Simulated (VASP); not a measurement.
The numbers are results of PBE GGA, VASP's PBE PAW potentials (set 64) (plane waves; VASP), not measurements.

Input for VASP

### POSCAR
```
Pt36H less a layer
1
    8.4146912141    -0.0000000000    -0.0000000000
    4.2073456071     7.2873362926     0.0000000000
    0.0000000000     0.0000000000    21.0374353669
Pt H
27 1
Direct
  0.1111110000   0.1111110000   0.4455690000
  0.4444440000   0.1111110000   0.4455690000
  0.7777780000   0.1111110000   0.4455690000
  0.1111110000   0.4444440000   0.4455690000
  0.4444440000   0.4444440000   0.4455690000
  0.7777780000   0.4444440000   0.4455690000
  0.1111110000   0.7777780000   0.4455690000
  0.4444440000   0.7777780000   0.4455690000
  0.7777780000   0.7777780000   0.4455690000
 -0.1111110000   0.2222220000   0.5544310000
  0.2222220000   0.2222220000   0.5544310000
  0.5555560000   0.2222220000   0.5544310000
 -0.1111110000   0.5555560000   0.5544310000
  0.2222220000   0.5555560000   0.5544310000
  0.5555560000   0.5555560000   0.5544310000
 -0.1111110000   0.8888890000   0.5544310000
  0.2222220000   0.8888890000   0.5544310000
  0.5555560000   0.8888890000   0.5544310000
  0.0000000000   0.0000000000   0.6632940000
  0.3333330000   0.0000000000   0.6632940000
  0.6666670000   0.0000000000   0.6632940000
  0.0000000000   0.3333330000   0.6632940000
  0.3333330000   0.3333330000   0.6632940000
  0.6666670000   0.3333330000   0.6632940000
  0.0000000000   0.6666670000   0.6632940000
  0.3333330000   0.6666670000   0.6632940000
  0.6666670000   0.6666670000   0.6632940000
  0.4444440000   0.4444440000   0.7130970000
```

KPOINTS:
```
K-points
0
Monkhorst Pack
  2 2 1
```

**INCAR**
```
# general
SYSTEM  = Pt36H less a layer
PREC    = Normal
ENCUT   = 400   # plane-wave cut-off (eV)
LREAL   = Auto   # projection in real space or not
LASPH   = .True.
ISYM    = 0

# electronic loop
EDIFF   = 1E-5   # SCF stop (eV)
NELM    = 100   # most electronic steps
NELMIN  = 4
ALGO    = Fast
LMAXMIX = 6

# smearing
ISMEAR  = 1   # Methfessel-Paxton
SIGMA   = 0.1

# functional
GGA     = PE   # PBE

# ions
IBRION  = 2
NSW     = 60
ISIF    = 2   # forces and stress, cell fixed
EDIFFG  = -0.03   # ionic stop

# output
LWAVE   = .False.
LCHARG  = .False.
```

POTCAR, in this order: Pt H (PBE.64 set). Program: vasp_std.

Output of the run:

OUTCAR:
```
 ion  position               nearest neighbor table
   1  0.111  0.111  0.446-  17 2.80  10 2.80  11 2.80   8 2.80   6 2.80   4 2.80   7 2.80   2 2.80
                             3 2.80
   2  0.444  0.111  0.446-  18 2.80  11 2.80  12 2.80   4 2.80   5 2.80   8 2.80   1 2.80   9 2.80
                             3 2.80
   3  0.778  0.111  0.446-  16 2.80  12 2.80  10 2.80   7 2.80   6 2.80   9 2.80   1 2.80   5 2.80
                             2 2.80
   4  0.111  0.444  0.446-  11 2.80  13 2.80  14 2.80   2 2.80   1 2.80   5 2.80   6 2.80   9 2.80
                             7 2.80
   5  0.444  0.444  0.446-  12 2.80  14 2.80   2 2.80   4 2.80  15 2.80   7 2.80   3 2.80   8 2.80
                             6 2.80
   6  0.778  0.444  0.446-  10 2.80  15 2.80  13 2.80   1 2.80   3 2.80   4 2.80   8 2.80   9 2.80
                             5 2.80
   7  0.111  0.778  0.446-  14 2.80  16 2.80  17 2.80   3 2.80   1 2.80   8 2.80   9 2.80   5 2.80
                             4 2.80
   8  0.444  0.778  0.446-  15 2.80  17 2.80  18 2.80   1 2.80   2 2.80   7 2.80   6 2.80   5 2.80
                             9 2.80
   9  0.778  0.778  0.446-  13 2.80  18 2.80  16 2.80   3 2.80   7 2.80   4 2.80   2 2.80   6 2.80
                             8 2.80
  10  0.889  0.222  0.554-   6 2.80   1 2.80   3 2.80  17 2.80  16 2.80  12 2.80  11 2.80  15 2.80
                            13 2.80  19 2.80  24 2.80  22 2.80
  11  0.222  0.222  0.554-   4 2.80   2 2.80   1 2.80  17 2.80  10 2.80  13 2.80  18 2.80  14 2.80
                            12 2.80  20 2.80  22 2.80  23 2.80
  12  0.556  0.222  0.554-   5 2.80   3 2.80   2 2.80  16 2.80  18 2.80  10 2.80  14 2.80  15 2.80
                            11 2.80  21 2.80  24 2.80  23 2.80
...
```

### OSZICAR
```
...
RMM:   5    -0.156458348735E+03    0.22519E-01   -0.17383E-02  1957   0.324E-01    0.707E-01
RMM:   6    -0.156456517639E+03    0.18311E-02   -0.83623E-03  1962   0.209E-01    0.493E-01
RMM:   7    -0.156455940237E+03    0.57740E-03   -0.52342E-03  1971   0.160E-01    0.345E-01
RMM:   8    -0.156454946490E+03    0.99375E-03   -0.20899E-03  1954   0.110E-01    0.132E-01
RMM:   9    -0.156454947144E+03   -0.65345E-06   -0.69395E-04  2001   0.553E-02    0.179E-01
RMM:  10    -0.156454738853E+03    0.20829E-03   -0.30811E-04  2014   0.342E-02    0.391E-02
RMM:  11    -0.156454744727E+03   -0.58738E-05   -0.10522E-04  2016   0.176E-02    0.311E-02
RMM:  12    -0.156454743786E+03    0.94142E-06   -0.34716E-05  1325   0.122E-02
   3 F= -.15645474E+03 E0= -.15644133E+03  d E =-.979085E-01
       N       E                     dE             d eps       ncg     rms          rms(c)
DAV:   1    -0.156460126291E+03   -0.53816E-02   -0.11131E+01  1984   0.684E+00    0.683E-01
RMM:   2    -0.156472362678E+03   -0.12236E-01   -0.11818E-01  1950   0.105E+00    0.491E-01
RMM:   3    -0.156478390113E+03   -0.60274E-02   -0.29302E-02  1973   0.463E-01    0.947E-01
RMM:   4    -0.156474597341E+03    0.37928E-02   -0.82426E-03  1972   0.235E-01    0.512E-01
RMM:   5    -0.156472752599E+03    0.18447E-02   -0.27145E-03  1996   0.129E-01    0.223E-01
RMM:   6    -0.156472754560E+03   -0.19613E-05   -0.12177E-03  2002   0.782E-02    0.237E-01
RMM:   7    -0.156472418179E+03    0.33638E-03   -0.96172E-04  1953   0.701E-02    0.934E-02
RMM:   8    -0.156472397718E+03    0.20461E-04   -0.28119E-04  1982   0.391E-02    0.715E-02
RMM:   9    -0.156472388251E+03    0.94666E-05   -0.10506E-04  1994   0.209E-02    0.603E-02
RMM:  10    -0.156472361908E+03    0.26343E-04   -0.37106E-05  1351   0.123E-02    0.157E-02
RMM:  11    -0.156472363250E+03   -0.13421E-05   -0.12114E-05  1092   0.680E-03
   4 F= -.15647236E+03 E0= -.15645926E+03  d E =-.176195E-01
       N       E                     dE             d eps       ncg     rms          rms(c)
DAV:   1    -0.156471975517E+03    0.38639E-03   -0.25680E+00  1988   0.329E+00    0.325E-01
RMM:   2    -0.156474791664E+03   -0.28161E-02   -0.27323E-02  1950   0.507E-01    0.238E-01
RMM:   3    -0.156475961078E+03   -0.11694E-02   -0.67029E-03  1975   0.223E-01    0.432E-01
RMM:   4    -0.156475188120E+03    0.77296E-03   -0.18702E-03  1976   0.113E-01    0.225E-01
RMM:   5    -0.156474870862E+03    0.31726E-03   -0.61503E-04  2014   0.614E-02    0.105E-01
RMM:   6    -0.156474888034E+03   -0.17172E-04   -0.27279E-04  1983   0.374E-02    0.117E-01
RMM:   7    -0.156474802944E+03    0.85090E-04   -0.22089E-04  1956   0.336E-02    0.504E-02
RMM:   8    -0.156474791825E+03    0.11119E-04   -0.64182E-05  1833   0.190E-02    0.294E-02
RMM:   9    -0.156474792750E+03   -0.92495E-06   -0.25123E-05  1189   0.103E-02
   5 F= -.15647479E+03 E0= -.15646186E+03  d E =-.200490E-01
       N       E                     dE             d eps       ncg     rms          rms(c)
DAV:   1    -0.156474782370E+03    0.94555E-05   -0.26825E-02  2064   0.336E-01    0.341E-02
RMM:   2    -0.156474811791E+03   -0.29421E-04   -0.29806E-04  1953   0.528E-02    0.271E-02
RMM:   3    -0.156474820777E+03   -0.89864E-05   -0.74048E-05  1939   0.235E-02    0.377E-02
RMM:   4    -0.156474817500E+03    0.32770E-05   -0.21748E-05  1076   0.119E-02
   6 F= -.15647482E+03 E0= -.15646192E+03  d E =-.200737E-01
       N       E                     dE             d eps       ncg     rms          rms(c)
DAV:   1    -0.156475870783E+03   -0.10500E-02   -0.21146E+00  1952   0.297E+00    0.213E-01
RMM:   2    -0.156479385611E+03   -0.35148E-02   -0.23193E-02  1953   0.461E-01    0.450E-01
RMM:   3    -0.156478249350E+03    0.11363E-02   -0.51911E-03  2007   0.194E-01    0.154E-01
RMM:   4    -0.156478553958E+03   -0.30461E-03   -0.16761E-03  2055   0.969E-02    0.208E-01
RMM:   5    -0.156478187628E+03    0.36633E-03   -0.47814E-04  1962   0.541E-02    0.132E-01
RMM:   6    -0.156478146739E+03    0.40890E-04   -0.21927E-04  1961   0.345E-02    0.853E-02
RMM:   7    -0.156478143799E+03    0.29394E-05   -0.28801E-04  1978   0.371E-02    0.590E-02
RMM:   8    -0.156478117839E+03    0.25960E-04   -0.76048E-05  1866   0.216E-02    0.240E-02
RMM:   9    -0.156478115496E+03    0.23434E-05   -0.19971E-05  1126   0.946E-03
   7 F= -.15647812E+03 E0= -.15646525E+03  d E =-.329800E-02
       N       E                     dE             d eps       ncg     rms          rms(c)
DAV:   1    -0.156478158320E+03   -0.40481E-04   -0.48266E-01  1956   0.142E+00    0.101E-01
RMM:   2    -0.156478916162E+03   -0.75784E-03   -0.53683E-03  1953   0.221E-01    0.202E-01
RMM:   3    -0.156478707401E+03    0.20876E-03   -0.12173E-03  2026   0.935E-02    0.718E-02
RMM:   4    -0.156478793864E+03   -0.86464E-04   -0.39058E-04  2034   0.469E-02    0.105E-01
RMM:   5    -0.156478704917E+03    0.88948E-04   -0.11078E-04  1952   0.261E-02    0.637E-02
RMM:   6    -0.156478697514E+03    0.74022E-05   -0.47413E-05  1562   0.161E-02
   8 F= -.15647870E+03 E0= -.15646588E+03  d E =-.388001E-02
       N       E                     dE             d eps       ncg     rms          rms(c)
DAV:   1    -0.156479111738E+03   -0.40682E-03   -0.10406E+00  1952   0.207E+00    0.183E-01
RMM:   2    -0.156481035573E+03   -0.19238E-02   -0.12267E-02  1953   0.330E-01    0.341E-01
RMM:   3    -0.156480136526E+03    0.89905E-03   -0.27249E-03  1977   0.144E-01    0.991E-02
RMM:   4    -0.156480241977E+03   -0.10545E-03   -0.77034E-04  2039   0.693E-02    0.143E-01
RMM:   5    -0.156480116985E+03    0.12499E-03   -0.20023E-04  1959   0.370E-02    0.557E-02
RMM:   6    -0.156480178291E+03   -0.61306E-04   -0.12578E-04  1950   0.251E-02    0.955E-02
RMM:   7    -0.156480118028E+03    0.60263E-04   -0.11136E-04  1962   0.236E-02    0.525E-02
RMM:   8    -0.156480101405E+03    0.16623E-04   -0.42334E-05  1461   0.156E-02    0.172E-02
RMM:   9    -0.156480100275E+03    0.11307E-05   -0.10317E-05  1062   0.715E-03
   9 F= -.15648010E+03 E0= -.15646755E+03  d E =-.140276E-02
       N       E                     dE             d eps       ncg     rms          rms(c)
DAV:   1    -0.156479532414E+03    0.56899E-03   -0.11796E+00  1948   0.221E+00    0.183E-01
RMM:   2    -0.156481517469E+03   -0.19851E-02   -0.13505E-02  1953   0.350E-01    0.331E-01
RMM:   3    -0.156480734281E+03    0.78319E-03   -0.30008E-03  1986   0.152E-01    0.101E-01
RMM:   4    -0.156480848088E+03   -0.11381E-03   -0.84061E-04  2046   0.729E-02    0.152E-01
RMM:   5    -0.156480701320E+03    0.14677E-03   -0.22754E-04  1972   0.394E-02    0.518E-02
RMM:   6    -0.156480810757E+03   -0.10944E-03   -0.15764E-04  1950   0.278E-02    0.117E-01
RMM:   7    -0.156480700268E+03    0.11049E-03   -0.11991E-04  1950   0.251E-02    0.471E-02
RMM:   8    -0.156480692528E+03    0.77401E-05   -0.37687E-05  1382   0.146E-02
  10 F= -.15648069E+03 E0= -.15646846E+03  d E =-.199501E-02
       N       E                     dE             d eps       ncg     rms          rms(c)
DAV:   1    -0.156480287461E+03    0.41281E-03   -0.13135E+00  1944   0.232E+00    0.195E-01
RMM:   2    -0.156482644766E+03   -0.23573E-02   -0.14727E-02  1953   0.365E-01    0.379E-01
RMM:   3    -0.156481732032E+03    0.91273E-03   -0.33402E-03  1986   0.159E-01    0.142E-01
RMM:   4    -0.156481873203E+03   -0.14117E-03   -0.10421E-03  2022   0.788E-02    0.183E-01
RMM:   5    -0.156481585577E+03    0.28763E-03   -0.26454E-04  1962   0.425E-02    0.904E-02
RMM:   6    -0.156481576040E+03    0.95378E-05   -0.13515E-04  1944   0.279E-02    0.694E-02
RMM:   7    -0.156481566711E+03    0.93286E-05   -0.16146E-04  1983   0.282E-02    0.497E-02
RMM:   8    -0.156481551899E+03    0.14812E-04   -0.41248E-05  1457   0.160E-02    0.192E-02
RMM:   9    -0.156481551410E+03    0.48850E-06   -0.11342E-05  1068   0.750E-03
  11 F= -.15648155E+03 E0= -.15646963E+03  d E =-.858882E-03
```

OUTCAR:
```
------------------------ aborting loop because EDIFF is reached ----------------------------------------
  FORCE on cell =-STRESS in cart. coord.  units (eV):
  Direction    XX          YY          ZZ          XY          YZ          ZX
  --------------------------------------------------------------------------------------
  Total      -42.6595313    -42.6639617     -0.3081354      0.0023975      0.0002811     -0.0004341
  in kB      -52.9818199    -52.9873223     -0.3826946      0.0029776      0.0003491     -0.0005392
  external PRESSURE =     -35.4506123 kB  Pullay stress =       0.0000000 kB
  volume of cell :     1290.03
      direct lattice vectors                 reciprocal lattice vectors
     8.414691214  0.000000000  0.000000000     0.118839774 -0.068612176  0.000000000
     4.207345607  7.287336293  0.000000000     0.000000000  0.137224352  0.000000000
     0.000000000  0.000000000 21.037435367     0.000000000  0.000000000  0.047534311
 POSITION                                       TOTAL-FORCE (eV/Angst)
 -----------------------------------------------------------------------------------
      1.40247      0.80975      9.27922        -0.000021     -0.000135     -0.008600
      4.19997      0.81284      9.34999        -0.011148     -0.003532     -0.003098
      7.01972      0.81288      9.34999         0.011061     -0.003831     -0.003092
      2.80382      3.23091      9.35012        -0.007603     -0.007813     -0.004371
      5.60990      3.23862      9.38473        -0.000494      0.000928      0.002731
      8.41568      3.23099      9.35010         0.008803     -0.008065     -0.002762
      4.21377      5.67281      9.34993         0.002601      0.011195     -0.002755
      7.00581      5.67286      9.34991        -0.002570      0.011247     -0.002766
      9.81715      5.66795      9.34549         0.000022      0.000116     -0.005867
      8.41952      1.61662     11.65831        -0.019140      0.010591     -0.001400
      2.80007      1.61660     11.65831         0.019098      0.010601     -0.001378
      5.60981      1.62238     11.68550        -0.000112     -0.004499      0.009182
      9.81711      4.05181     11.65169        -0.000008      0.005243     -0.003112
      4.20985      4.04707     11.68555        -0.003925      0.001331      0.008563
      7.00972      4.04708     11.68563         0.003803      0.001426      0.008745
     11.21679      6.47598     11.65143        -0.004883     -0.002429     -0.002886
      5.60979      6.48254     11.65835        -0.000117     -0.020649     -0.001317
      8.41746      6.47597     11.65146         0.004797     -0.002431     -0.003000
     12.62048      7.28649     13.96515         0.006047      0.003304     -0.007182
      7.01379      7.28648     13.96518        -0.006261      0.003342     -0.007116
      9.81713      7.27748     13.96561        -0.000015      0.007888      0.003635
      9.81712      2.43096     13.96533         0.000528     -0.005996     -0.007865
      4.17551      2.41078     14.04136        -0.004380     -0.002496      0.005190
      7.04406      2.41077     14.04141         0.004227     -0.002527      0.005336
     11.21100      4.86322     13.96574         0.006822     -0.003795      0.004176
      5.60978      4.89490     14.04152        -0.000100      0.005024      0.005620
      8.42327      4.86324     13.96581        -0.006990     -0.003872      0.004192
      5.60978      3.23886     14.91186        -0.000040     -0.000166      0.011198
 -----------------------------------------------------------------------------------
    total drift:                                0.001309      0.000979     -0.028525
  FREE ENERGIE OF THE ION-ELECTRON SYSTEM (eV)
  ---------------------------------------------------
  free  energy   TOTEN  =      -156.4815514100 eV

  energy  without entropy=     -156.4457822053  energy(sigma->0) =     -156.46962834

 reached required accuracy - stopping structural energy minimisation
```
(Selected blocks of OUTCAR.)

File CONTCAR:
```
Pt36H less a layer
   1.00000000000000
     8.4146912140999994    0.0000000000000000    0.0000000000000000
     4.2073456070999997    7.2873362926000000    0.0000000000000000
     0.0000000000000000    0.0000000000000000   21.0374353668999987
  Pt              H
    27     1
Direct
     0.1111111201655927    0.1111173432814343    0.4410815622239719
     0.4433531459046774    0.1115413071816312    0.4444453593681351
     0.7784485563349174    0.1115466434695047    0.4444453906416787
     0.1115259091875865    0.4433594871527628    0.4444514392630781
     0.4444708784691677    0.4444173783205828    0.4460964986279732
     0.7784324207731547    0.4433707078511261    0.4444507142246191
     0.1115395363886095    0.7784482122015649    0.4444424796668186
     0.4433410225183561    0.7784550537962325    0.4444417104711174
     0.7777776624720593    0.7777812924931410    0.4442313432963877
     0.8896541956819169    0.2218398048013744    0.5541696563138858
     0.2218411907238672    0.2218363650085841    0.5541696200135305
     0.5553535469509044    0.2226299354917063    0.5554623683960739
     0.8886597914840029    0.5560075495188206    0.5538551490072093
     0.2226195799738740    0.5553559772090154    0.5554647452845870
     0.5553545248495456    0.5553577963313292    0.5554684020973801
     0.8886690355322555    0.8886624555669728    0.5538425828328591
     0.2218848007087696    0.8895621286848715    0.5541714063436327
     0.5559989137153044    0.8886609987779215    0.5538441342159365
     0.9998731059010315    0.9998836244799947    0.6638236169779865
     0.3335755568034804    0.9998831065535144    0.6638253638439375
     0.6673412670206917    0.9986475199116260    0.6638458180846897
     0.9998703762943142    0.3335870066483495    0.6638323349097750
     0.3308078190672661    0.3308183410106030    0.6674462729526419
     0.6717057998837849    0.3308165498265907    0.6674488271021434
     0.9986362107531246    0.6673528332598988    0.6638518850676939
     0.3308157257996387    0.6716991683906417    0.6674539709629481
     0.6673422267792787    0.6673548248262621    0.6638553847966586
     0.4444400798628244    0.4444505879539407    0.7088249630126530
```

OUTCAR:
```
 val. band max:       -0.4680863324   @ k =   0.0000   0.2500   0.0000

 cond. band min:      -0.4477022256   @ k =   0.2500   0.2500   0.0000


 Fermi energy:        -0.4673052007

 k-point     1 :       0.2500    0.2500    0.0000
  band No.  band energies     occupation
      1      -9.0984      2.00000
      2      -8.0114      2.00000
      3      -7.4797      2.00000
      4      -7.0942      2.00000
      5      -6.9379      2.00000
      6      -6.9080      2.00000
      7      -6.6894      2.00000
      8      -6.6109      2.00000
      9      -6.5067      2.00000
     10      -6.4836      2.00000
     11      -6.3050      2.00000
     12      -6.1370      2.00000
     13      -6.0984      2.00000
     14      -6.0329      2.00000
     15      -5.9487      2.00000
     16      -5.8983      2.00000
     17      -5.8087      2.00000
     18      -5.7361      2.00000
     19      -5.7191      2.00000
     20      -5.7098      2.00000
     21      -5.6020      2.00000
     22      -5.5533      2.00000
     23      -5.5331      2.00000
     24      -5.5179      2.00000
     25      -5.4969      2.00000
     26      -5.4781      2.00000
     27      -5.4550      2.00000
     28      -5.4083      2.00000
     29      -5.2024      2.00000
     30      -5.1140      2.00000
     31      -5.1012      2.00000
     32      -5.0327      2.00000
     33      -4.9156      2.00000
     34      -4.7912      2.00000
     35      -4.7822      2.00000
     36      -4.7433      2.00000
     37      -4.4407      2.00000
     38      -4.4277      2.00000
     39      -4.3836      2.00000
     40      -4.3662      2.00000
     41      -4.3575      2.00000
     42      -4.3317      2.00000
     43      -4.3253      2.00000
     44      -4.2049      2.00000
     45      -4.1216      2.00000
     46      -4.0746      2.00000
     47      -3.9742      2.00000
     48      -3.9668      2.00000
     49      -3.9403      2.00000
     50      -3.9290      2.00000
     51      -3.8883      2.00000
...
```

The cell holds a wide vacuum, so values per volume refer to the whole cell. Unless said otherwise, spin-orbit coupling is left out, though it shifts the bands of the heavy elements here.

The cell is a thin slab with vacuum, built from Pt (fcc): three layers with an H adatom in an fcc hollow site of the close-packed face, one end of a hop between hollow sites. The slab is a metal: the band edges printed are only levels next to the Fermi energy on a coarse k-mesh, not a gap.
